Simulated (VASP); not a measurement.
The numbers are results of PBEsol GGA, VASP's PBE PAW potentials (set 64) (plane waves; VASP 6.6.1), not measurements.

A VASP calculation is set up with these files.

**INCAR**
```
! general
SYSTEM =La
PREC   =Accurate
ENCUT  =400
LREAL  =.FALSE.
LASPH  =.TRUE.

! electronic loop
EDIFF  =1E-6
NELM   =100
ALGO   =Normal
LMAXMIX=6

! smearing
ISMEAR =1
SIGMA  =0.1

! functional
GGA    =PS

! ions
IBRION =2
NSW    =60
ISIF   =3
EDIFFG =-0.01

! output
LWAVE  =.FALSE.
LCHARG =.FALSE.
```

KPOINTS:
```
Regular mesh
0
G
  11 11 11
0 0 0
```

### POSCAR
```
La
1
   -0.0000000000     2.5753764786     2.5753764786
    2.5753764786     0.0000000000     2.5753764786
    2.5753764786     2.5753764786    -0.0000000000
La
1
Direct
  0.0000000000   0.0000000000   0.0000000000
```

POTCAR, in this order: La (PBE.64 set). Program: vasp_std.

What VASP printed:

**OSZICAR**
```
       N       E                     dE             d eps       ncg     rms          rms(c)
DAV:   1     0.916612498800E+02    0.91661E+02   -0.33126E+03  1008   0.129E+03
DAV:   2     0.920771100432E-01   -0.91569E+02   -0.90278E+02  1513   0.203E+02
DAV:   3    -0.508784050797E+01   -0.51799E+01   -0.50143E+01  1457   0.789E+01
DAV:   4    -0.536614001357E+01   -0.27830E+00   -0.27541E+00  1919   0.156E+01
DAV:   5    -0.537823572778E+01   -0.12096E-01   -0.12078E-01  1726   0.282E+00    0.234E+00
DAV:   6    -0.535726702468E+01    0.20969E-01   -0.15792E-02  1951   0.114E+00    0.134E+00
DAV:   7    -0.534473043964E+01    0.12537E-01   -0.91388E-03  1832   0.812E-01    0.140E-01
DAV:   8    -0.534450972972E+01    0.22071E-03   -0.61422E-04  1870   0.219E-01    0.160E-02
DAV:   9    -0.534452006663E+01   -0.10337E-04   -0.36660E-05  1928   0.552E-02    0.841E-03
DAV:  10    -0.534452283464E+01   -0.27680E-05   -0.20868E-06  1696   0.165E-02    0.112E-03
DAV:  11    -0.534452298634E+01   -0.15170E-06   -0.10769E-07  1800   0.442E-03
   1 F= -.53445230E+01 E0= -.53448781E+01  d E =-.534452E+01
```

OUTCAR:
```
------------------------ aborting loop because EDIFF is reached ----------------------------------------
  FORCE on cell =-STRESS in cart. coord.  units (eV):
  Direction    XX          YY          ZZ          XY          YZ          ZX
  --------------------------------------------------------------------------------------
  Total        0.0000854      0.0000854      0.0000854      0.0000000     -0.0000000      0.0000000
  in kB        0.0040042      0.0040042      0.0040042      0.0000000     -0.0000000      0.0000000
  external PRESSURE =       0.0040042 kB  Pullay stress =       0.0000000 kB
  volume of cell :       34.16
      direct lattice vectors                 reciprocal lattice vectors
     0.000000000  2.575376479  2.575376479    -0.194146372  0.194146372  0.194146372
     2.575376479  0.000000000  2.575376479     0.194146372 -0.194146372  0.194146372
     2.575376479  2.575376479  0.000000000     0.194146372  0.194146372 -0.194146372
 POSITION                                       TOTAL-FORCE (eV/Angst)
 -----------------------------------------------------------------------------------
      0.00000      0.00000      0.00000        -0.000000     -0.000000     -0.000000
 -----------------------------------------------------------------------------------
    total drift:                                0.000000      0.000000      0.000000
  FREE ENERGIE OF THE ION-ELECTRON SYSTEM (eV)
  ---------------------------------------------------
  free  energy   TOTEN  =        -5.3445229863 eV

  energy  without entropy=       -5.3455883888  energy(sigma->0) =       -5.34487812

 reached required accuracy - stopping structural energy minimisation
```
(Selected blocks of OUTCAR.)

File OUTCAR:
```
 val. band max:        8.4777315530   @ k =   0.1818   0.1818   0.0000

 cond. band min:       8.5289504996   @ k =  -0.1818   0.2727   0.0909


 Fermi energy:         8.5254838436

 k-point     1 :       0.0000    0.0000    0.0000
  band No.  band energies     occupation
      1     -24.1956      2.00000
      2      -6.9365      2.00000
      3      -6.9365      2.00000
      4      -6.9365      2.00000
      5       5.3799      2.00000
      6       9.9280     -0.00000
      7      10.0934     -0.00000
      8      10.0934     -0.00000
      9      10.0945     -0.00000

 k-point     2 :       0.0909    0.0000    0.0000
  band No.  band energies     occupation
      1     -24.1748      2.00000
      2      -7.0998      2.00000
      3      -6.9550      2.00000
      4      -6.9550      2.00000
      5       5.6564      2.00000
      6       9.4364     -0.00000
      7      10.1322     -0.00000
      8      10.1322     -0.00000
      9      10.4377     -0.00000

 k-point     3 :       0.1818    0.0000    0.0000
  band No.  band energies     occupation
      1     -24.1182      2.00000
      2      -7.5141      2.00000
      3      -7.0042      2.00000
      4      -7.0042      2.00000
      5       6.3113      2.00000
      6       9.0541     -0.00000
      7      10.1728     -0.00000
      8      10.1728     -0.00000
      9      10.3552     -0.00000

 k-point     4 :       0.2727    0.0000    0.0000
  band No.  band energies     occupation
      1     -24.0425      2.00000
      2      -8.0143      2.00000
      3      -7.0675      2.00000
      4      -7.0675      2.00000
      5       6.7942      2.00000
      6       9.2964     -0.00000
      7      10.1098     -0.00000
      8      10.1098     -0.00000
      9      10.2050     -0.00000

 k-point     5 :       0.3636    0.0000    0.0000
  band No.  band energies     occupation
      1     -23.9713      2.00000
      2      -8.4410      2.00000
      3      -7.1244      2.00000
...
```

The structure was generated: La was put into the fcc type (Fm-3m), which need not be its known phase. It was relaxed first, which changed the volume by -9 %. The start is the result of an earlier pass.
